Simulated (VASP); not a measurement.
# CsLiI2 (CuAu-ordered zincblende type (invented)) (P-4m2) in VASP: notebook, part 2 of 2

VASP 6.6.1. Earlier steps stand in the parts before.

## Step 3: Single point, PBEsol

This run uses another cell than the first one, of 49.71 Å³/atom.

File INCAR:

```
SYSTEM = CsLiI2
ALGO = Normal ; EDIFF = 1E-7
ENCUT = 520 ; GGA = PS
ISIF = 2 ; ISMEAR = 0
LASPH = .TRUE. ; LCHARG = .FALSE.
LREAL = .FALSE. ; LWAVE = .FALSE.
NBANDS = 21 ; NELM = 60
PREC = Accurate ; SIGMA = 0.01
```

File KPOINTS:

```
k-points
0
G
  6 6 4
  0 0 0
```

File POSCAR:

```
CsLiI2
1.0
    5.0378575170      0.0000000000      0.0000000000
    0.0000000000      5.0378575170      0.0000000000
    0.0000000000      0.0000000000      7.8352065877
Li Cs I
1 1 2
Direct
    0.0000000000      0.0000000000      0.0000000000
    0.5000000000      0.5000000000      0.5000000000
    0.0000000000      0.5000000000      0.1646274617
    0.5000000000      0.0000000000      0.8353725383
```

Potentials or basis: VASP PAW PBE potentials, release 64 (Li_sv, Cs_sv, I).

The run is started by

```console
$ cat potpaw_PBE.64/Li_sv/POTCAR potpaw_PBE.64/Cs_sv/POTCAR potpaw_PBE.64/I/POTCAR > POTCAR
$ mpirun -np 1 vasp_std > vasp.out
```

OUTCAR:

```text
SYSTEM = CsLiI2
   EDIFF = 1E-7
   ENCUT = 520
   GGA = PS
   ISIF = 2
   ISMEAR = 0
   LASPH = .TRUE.
   LREAL = .FALSE.
   NELM = 60
   PREC = Accurate

 ion  position               nearest neighbor table
   1  0.000  0.000  0.000-   3 2.83   4 2.83   3 2.83   4 2.83
   2  0.500  0.500  0.500-
   3  0.000  0.500  0.165-   1 2.83   1 2.83
   4  0.500  0.000  0.835-   1 2.83   1 2.83

  LATTYP: Found a simple tetragonal cell.
 ALAT       =     5.0378575170
 C/A-ratio  =     1.5552656186

  Lattice vectors:

 A1 = (   5.0378575170,   0.0000000000,   0.0000000000)
 A2 = (   0.0000000000,   5.0378575170,   0.0000000000)
 A3 = (   0.0000000000,   0.0000000000,   7.8352065877)

Analysis of symmetry for initial positions (statically):
=====================================================================
 Subroutine PRICEL returns:
 Original cell was already a primitive cell.

 Routine SETGRP: Setting up the symmetry group for a
 simple tetragonal supercell.

 Subroutine GETGRP returns: Found  8 space group operations
 (whereof  8 operations were pure point group operations)
 out of a pool of 16 trial point group operations.

The static configuration has the point symmetry D_2d.

Analysis of symmetry for dynamics (positions and initial velocities):
=====================================================================
 Subroutine PRICEL returns:
 Original cell was already a primitive cell.

 Routine SETGRP: Setting up the symmetry group for a
 simple tetragonal supercell.

 Subroutine GETGRP returns: Found  8 space group operations
 (whereof  8 operations were pure point group operations)
 out of a pool of 16 trial point group operations.
[... 118 lines left out ...]
   EMIN   =  10.00;   EMAX   =-10.00  energy-range for DOS
   EFERMI =   0.00;   METHOD = LEGACY
   ISMEAR =     0;   SIGMA  =   0.01  broadening in eV -4-tet -1-fermi 0-gaus
   EFERMI_NEDOS =   21; number of points for ismear=-14 and -15
   IALGO  =     38    algorithm
   IMIX   =      4    mixing-type and parameters
     AMIX     =   0.40;   BMIX     =  1.00
     AMIX_MAG =   1.60;   BMIX_MAG =  1.00
  volume/ion in A,a.u.               =      49.71       335.49
  Fermi-wavevector in a.u.,A,eV,Ry     =   0.830906  1.570185  9.393526  0.690405
  Thomas-Fermi vector in A             =   1.943703
   LORBIT       =      0    0 simple, 1 ext, 2 COOP (PROOUT), +10 PAW based schemes
   GGA     = PS    functional components
   LHFCALC =     F    Hartree Fock is set to
   AEXX    =    0.0000 exact exchange contribution
   IVDW    =     0    specifies the selected vdW correction
   LEPSILON=     F    determine dielectric tensor
   LRPA    =     F    only Hartree local field effects (RPA)
 non-spin polarized calculation
 Gauss-broadening in eV      SIGMA  =   0.01
  energy-cutoff  :      520.00
  volume of cell :      198.86
 maximum number of plane-waves:      5378
 NGX is ok and might be reduce to    40
   NGX = 19   NGY = 19   NGZ = 29

 number of electron      26.0000005 magnetization

 Free energy of the ion-electron system (eV)
  ---------------------------------------------------
  ext. energy  EPLUGINS =         0.00000000
  ---------------------------------------------------
  free energy    TOTEN  =       -11.46709460 eV

  energy without entropy =      -11.46709460  energy(sigma->0) =      -11.46709460

 E-fermi :  -0.3374     XC(G=0):  -6.6519

 val. band max:       -0.4734936980   @ k =   0.5000   0.5000   0.0000
 cond. band min:       2.8110912397   @ k =   0.0000   0.0000   0.0000
 fundamental gap:      3.2845849377
 Fermi energy:        -0.3373591022

 k-point     1 :       0.0000    0.0000    0.0000
  band No.  band energies     occupation
      1     -44.7652      2.00000
      2     -20.9407      2.00000
      3     -11.2739      2.00000
      4     -11.0937      2.00000
      5      -7.7687      2.00000
      6      -7.7687      2.00000
[... 565 lines left out ...]
     20       6.6828      0.00000
     21       6.7090      0.00000

 [... further k-points ...]

------------------------ aborting loop because EDIFF is reached ----------------------------------------

  FORCE on cell =-STRESS in cart. coord.  units (eV):
  Direction    XX          YY          ZZ          XY          YZ          ZX
  --------------------------------------------------------------------------------------
  -------------------------------------------------------------------------------------
  Total        0.0256643      0.0256643      0.0336072      0.0000000      0.0000000      0.0000000
  in kB        0.2067748      0.2067748      0.2707702      0.0000000      0.0000000      0.0000000
  external PRESSURE =       0.2281066 kB  Pullay stress =       0.0000000 kB

 VOLUME and BASIS-vectors are now :
 -----------------------------------------------------------------------------
  energy-cutoff  :      520.00
  volume of cell :      198.86
      direct lattice vectors                 reciprocal lattice vectors
     5.037857517  0.000000000  0.000000000     0.198497079  0.000000000  0.000000000
     0.000000000  5.037857517  0.000000000     0.000000000  0.198497079  0.000000000
     0.000000000  0.000000000  7.835206588     0.000000000  0.000000000  0.127629053

 POSITION                                       TOTAL-FORCE (eV/Angst)
 -----------------------------------------------------------------------------------
      0.00000      0.00000      0.00000        -0.000000     -0.000000      0.000000
      2.51893      2.51893      3.91760        -0.000000      0.000000      0.000000
      0.00000      2.51893      1.28989        -0.000000     -0.000000     -0.004482
      2.51893      0.00000      6.54532         0.000000     -0.000000      0.004482
 -----------------------------------------------------------------------------------
    total drift:                                0.000000      0.000000     -0.000000

  FREE ENERGIE OF THE ION-ELECTRON SYSTEM (eV)
  ---------------------------------------------------
  free  energy   TOTEN  =       -11.4670946028 eV

  energy  without entropy=      -11.4670946028  energy(sigma->0) =      -11.46709460
```

OSZICAR:

```text
N       E                     dE             d eps       ncg     rms          rms(c)
DAV:   1     0.163552224046E+03    0.16355E+03   -0.87470E+03  1260   0.997E+02
DAV:   2     0.625044882911E+01   -0.15730E+03   -0.15212E+03  1675   0.181E+02
DAV:   3    -0.107201037848E+02   -0.16971E+02   -0.16930E+02  1535   0.629E+01
DAV:   4    -0.117543005924E+02   -0.10342E+01   -0.10321E+01  2372   0.145E+01
DAV:   5    -0.117641426433E+02   -0.98421E-02   -0.98413E-02  1584   0.152E+00    0.235E+00
DAV:   6    -0.115130192335E+02    0.25112E+00   -0.30395E-01  1569   0.186E+00    0.162E+00
DAV:   7    -0.114435212221E+02    0.69498E-01   -0.33314E-01  1842   0.195E+00    0.913E-01
DAV:   8    -0.114619556412E+02   -0.18434E-01   -0.42299E-02  1540   0.926E-01    0.323E-01
DAV:   9    -0.114624898073E+02   -0.53417E-03   -0.17835E-03  1856   0.184E-01    0.229E-01
DAV:  10    -0.114666646847E+02   -0.41749E-02   -0.43822E-03  1430   0.274E-01    0.553E-02
DAV:  11    -0.114670112303E+02   -0.34655E-03   -0.38105E-04  1644   0.827E-02    0.420E-02
DAV:  12    -0.114670722448E+02   -0.61015E-04   -0.64590E-05  1492   0.371E-02    0.744E-03
DAV:  13    -0.114670926924E+02   -0.20448E-04   -0.24486E-05  1539   0.224E-02    0.498E-03
DAV:  14    -0.114670942585E+02   -0.15661E-05   -0.19615E-06  1821   0.602E-03    0.671E-03
DAV:  15    -0.114670946009E+02   -0.34235E-06   -0.71283E-07  1505   0.361E-03    0.297E-03
DAV:  16    -0.114670946028E+02   -0.19058E-08   -0.64066E-08  1455   0.117E-03
   1 F= -.11467095E+02 E0= -.11467095E+02  d E =-.127903E-84
```

It took 1.7 min on 1 thread of Intel Xeon Platinum 8488C (Sapphire Rapids), shared host; peak memory 0.36 GiB.

Results:

* Free energy: -11.4671 eV
* Largest force: 0.004 eV/Å
* Band gap on the k mesh: 3.28 eV (least direct gap 3.48 eV)

Forces on the atoms (eV/Å):
```
Li   0.000  0.000  0.000
Cs   0.000  0.000  0.000
I    0.000  0.000 -0.004
I    0.000  0.000  0.004
```

Levels at points of the mesh, in eV from the valence-band top:
| k point | band 9 | band 10 | band 11 | band 12 | band 13 | band 14 | band 15 | band 16 | band 17 | band 18 |
| --- | --- | --- | --- | --- | --- | --- | --- | --- | --- | --- |
| (0.00, 0.00, 0.00) | -1.00 | -1.00 | -0.39 | -0.19 | -0.19 | 3.28 | 4.14 | 5.22 | 6.32 | 6.60 |
| (0.50, 0.00, 0.00) | -1.18 | -0.82 | -0.41 | -0.39 | -0.26 | 4.73 | 5.17 | 5.34 | 6.25 | 6.43 |
| (0.50, 0.50, 0.00) | -1.28 | -0.89 | -0.79 | -0.79 | 0.00 | 4.37 | 5.16 | 5.16 | 7.20 | 7.33 |
| (0.00, 0.00, 0.50) | -1.07 | -1.07 | -0.71 | -0.10 | -0.10 | 4.09 | 4.67 | 4.89 | 5.57 | 6.56 |
| (0.50, 0.00, 0.50) | -1.43 | -0.82 | -0.47 | -0.28 | -0.12 | 4.73 | 5.08 | 5.74 | 5.81 | 5.95 |
| (0.50, 0.50, 0.50) | -0.97 | -0.95 | -0.74 | -0.74 | -0.41 | 4.68 | 4.88 | 4.88 | 7.27 | 7.52 |

Caveat: the cutoff is under 1.25 times the usual one of these potentials, so pressure, stress and relaxed cells hold a basis-set (Pulay) error; the PAW data sets were made with another functional, which shifts forces and pressure a little; spin-orbit coupling is left out, which moves the levels of the heavy elements. A k mesh can miss the band edges.

## Step 4: Relaxation of cell and atoms, PBEsol

This run uses another cell than the first one, of 49.71 Å³/atom.

File INCAR:

```
PREC = Accurate
ENCUT = 600
EDIFF = 1E-6
ISMEAR = 0
SIGMA = 0.01
LREAL = False
LASPH = True
NELM = 80
ALGO = Normal
ISIF = 3
LWAVE = False
LCHARG = False
GGA = PS
IBRION = 2
NSW = 80
EDIFFG = -0.001
```

File KPOINTS:

```
Automatic mesh
0
Gamma
  6 6 4
```

POSCAR is that of step 3.

Potentials or basis: VASP PAW PBE potentials, release 64 (Li_sv, Cs_sv, I).

The run is started by

```console
$ cat potpaw_PBE.64/Li_sv/POTCAR potpaw_PBE.64/Cs_sv/POTCAR potpaw_PBE.64/I/POTCAR > POTCAR
$ mpirun -np 1 vasp_std > vasp.out
```

OUTCAR:

```text
PREC = Accurate
   ENCUT = 600
   EDIFF = 1E-6
   ISMEAR = 0
   LREAL = False
   LASPH = True
   NELM = 80
   ISIF = 3
   GGA = PS
   IBRION = 2
   NSW = 80
   EDIFFG = -0.001

 ion  position               nearest neighbor table
   1  0.000  0.000  0.000-   3 2.83   4 2.83   3 2.83   4 2.83
   2  0.500  0.500  0.500-
   3  0.000  0.500  0.165-   1 2.83   1 2.83
   4  0.500  0.000  0.835-   1 2.83   1 2.83

  LATTYP: Found a simple tetragonal cell.
 ALAT       =     5.0378575170
 C/A-ratio  =     1.5552656186

  Lattice vectors:

 A1 = (   5.0378575170,   0.0000000000,   0.0000000000)
 A2 = (   0.0000000000,   5.0378575170,   0.0000000000)
 A3 = (   0.0000000000,   0.0000000000,   7.8352065877)

Analysis of symmetry for initial positions (statically):
=====================================================================
 Subroutine PRICEL returns:
 Original cell was already a primitive cell.

 Routine SETGRP: Setting up the symmetry group for a
 simple tetragonal supercell.

 Subroutine GETGRP returns: Found  8 space group operations
 (whereof  8 operations were pure point group operations)
 out of a pool of 16 trial point group operations.

The static configuration has the point symmetry D_2d.

Analysis of symmetry for dynamics (positions and initial velocities):
=====================================================================
 Subroutine PRICEL returns:
 Original cell was already a primitive cell.

 Routine SETGRP: Setting up the symmetry group for a
 simple tetragonal supercell.

 Subroutine GETGRP returns: Found  8 space group operations
 (whereof  8 operations were pure point group operations)
 out of a pool of 16 trial point group operations.

[... 144 lines left out ...]

 number of electron      26.0000009 magnetization

 Free energy of the ion-electron system (eV)
  ---------------------------------------------------
  ext. energy  EPLUGINS =         0.00000000
  ---------------------------------------------------
  free energy    TOTEN  =       -11.46734965 eV

  energy without entropy =      -11.46734965  energy(sigma->0) =      -11.46734965

------------------------ aborting loop because EDIFF is reached ----------------------------------------

  FORCE on cell =-STRESS in cart. coord.  units (eV):
  Direction    XX          YY          ZZ          XY          YZ          ZX
  --------------------------------------------------------------------------------------
  -------------------------------------------------------------------------------------
  Total        0.0197999      0.0197999      0.0280724      0.0000000      0.0000000     -0.0000000
  in kB        0.1595257      0.1595257      0.2261769      0.0000000      0.0000000     -0.0000000
  external PRESSURE =       0.1817428 kB  Pullay stress =       0.0000000 kB
[... 95 lines left out ...]
  FREE ENERGIE OF THE ION-ELECTRON SYSTEM (eV)
  ---------------------------------------------------
  free  energy   TOTEN  =       -11.4673528426 eV

  energy  without entropy=      -11.4673528426  energy(sigma->0) =      -11.46735284

[... ionic steps 4 to 53 ...]

--------------------------------------- Ionic step       54  -------------------------------------------

 number of electron      26.0000010 magnetization

------------------------ aborting loop because EDIFF is reached ----------------------------------------
[... 71 lines left out ...]
--------------------------------------- Ionic step       56  -------------------------------------------

 number of electron      26.0000010 magnetization

 Free energy of the ion-electron system (eV)
  ---------------------------------------------------
  ext. energy  EPLUGINS =         0.00000000
  ---------------------------------------------------
  free energy    TOTEN  =       -11.46737478 eV

  energy without entropy =      -11.46737478  energy(sigma->0) =      -11.46737478

 E-fermi :  -0.3868     XC(G=0):  -6.6440

 val. band max:       -0.4824945287   @ k =   0.5000   0.5000   0.0000
 cond. band min:       2.7983115268   @ k =   0.0000   0.0000   0.0000
 fundamental gap:      3.2808060555
 Fermi energy:        -0.3868360059

 k-point     1 :       0.0000    0.0000    0.0000
  band No.  band energies     occupation
      1     -44.7771      2.00000
      2     -20.9557      2.00000
      3     -11.2812      2.00000
      4     -11.1005      2.00000
      5      -7.7831      2.00000
      6      -7.7831      2.00000
[... 457 lines left out ...]
      4     -11.1630      2.00000
      5      -7.8952      2.00000
      6      -7.7667      2.00000
[... 9 lines left out ...]
     16       5.2589      0.00000
     17       5.3257      0.00000

 [... further k-points ...]

------------------------ aborting loop because EDIFF is reached ----------------------------------------

  FORCE on cell =-STRESS in cart. coord.  units (eV):
  Direction    XX          YY          ZZ          XY          YZ          ZX
  --------------------------------------------------------------------------------------
  -------------------------------------------------------------------------------------
  Total        0.0024829      0.0024829     -0.0029012      0.0000000      0.0000000      0.0000000
  in kB        0.0199615      0.0199615     -0.0233244      0.0000000      0.0000000      0.0000000
  external PRESSURE =       0.0055329 kB  Pullay stress =       0.0000000 kB
[... 19 lines left out ...]
  FREE ENERGIE OF THE ION-ELECTRON SYSTEM (eV)
  ---------------------------------------------------
  free  energy   TOTEN  =       -11.4673747752 eV

  energy  without entropy=      -11.4673747752  energy(sigma->0) =      -11.46737478

 reached required accuracy - stopping structural energy minimisation
```

CONTCAR:

```text
CsLiI2
   1.00000000000000
     5.0428848487267075    0.0000000000000000   -0.0000000000000000
     0.0000000000000000    5.0428848487267075    0.0000000000000000
    -0.0000000000000000    0.0000000000000000    7.8364894631671991
  Li              Cs              I
     1     1     2
Direct
     0.0000000000000000    0.0000000000000000    0.0000000000000000
     0.5000000000000000    0.5000000000000000    0.5000000000000000
     0.0000000000000000    0.5000000000000000    0.1643826165256363
     0.5000000000000000    0.0000000000000000    0.8356173834743637

  0.00000000E+00  0.00000000E+00  0.00000000E+00
  0.00000000E+00  0.00000000E+00  0.00000000E+00
  0.00000000E+00  0.00000000E+00  0.00000000E+00
  0.00000000E+00  0.00000000E+00  0.00000000E+00
```

It took 23 min on 1 thread of Intel Xeon Platinum 8488C (Sapphire Rapids), shared host; peak memory 0.41 GiB.

Results:

```
Free energy                           : -11.4674 eV
Relaxed volume                        : 49.82 Å³/atom
Relaxed cell                          : a = 5.043 Å, b = 5.043 Å, c = 7.836 Å, α = 90.00°, β = 90.00°, γ = 90.00°
Space group after relaxing (to 0.1 Å) : P-4m2 (No. 115)
Energy gained by relaxing             : 0.0 meV/atom
Ionic steps                           : 56
Pressure after relaxing               : 0.0 GPa
Band gap on the k mesh                : 3.28 eV (least direct gap 3.47 eV)
```

Final structure:
```
Li Cs I
1.0
     5.04288    0.00000    0.00000
     0.00000    5.04288    0.00000
     0.00000    0.00000    7.83649
Li Cs I
1 1 2
Cartesian
  0.0000 0.0000 0.0000
  2.5214 2.5214 3.9182
  0.0000 2.5214 1.2882
  2.5214 0.0000 6.5483
```

Caveat: the cutoff is under 1.25 times the usual one of these potentials, so pressure, stress and relaxed cells hold a basis-set (Pulay) error; the PAW data sets were made with another functional, which shifts forces and pressure a little; spin-orbit coupling is left out, which moves the levels of the heavy elements. A k mesh can miss the band edges.

## Step 5: Summary

```csv
task,cell,k mesh,cutoff (eV),gap on the mesh (eV)
single point,"a = 5.013, b = 5.013, c = 7.796 Å, 4 atoms, atomic positions A",4 × 4 × 4,520,3.28
single point,"a = 5.038, b = 5.038, c = 7.835 Å, 4 atoms, atomic positions B",6 × 6 × 4,520,3.28
relaxation of cell and atoms,"relaxed from a = 5.038, b = 5.038, c = 7.835 Å, 4 atoms, atomic positions B",6 × 6 × 4,600,3.28
```

Alike in all rows: level PBEsol; potentials or basis VASP PAW PBE potentials, release 64 (Li_sv, Cs_sv, I); no spin polarisation; smearing gaussian 0.01 eV.

Caveats: the cutoff is under 1.25 times the usual one of these potentials, so pressure, stress and relaxed cells hold a basis-set (Pulay) error; the PAW data sets were made with another functional, which shifts forces and pressure a little; spin-orbit coupling is left out, which moves the levels of the heavy elements.

Absolute energies hang on the potentials; compare differences alone.
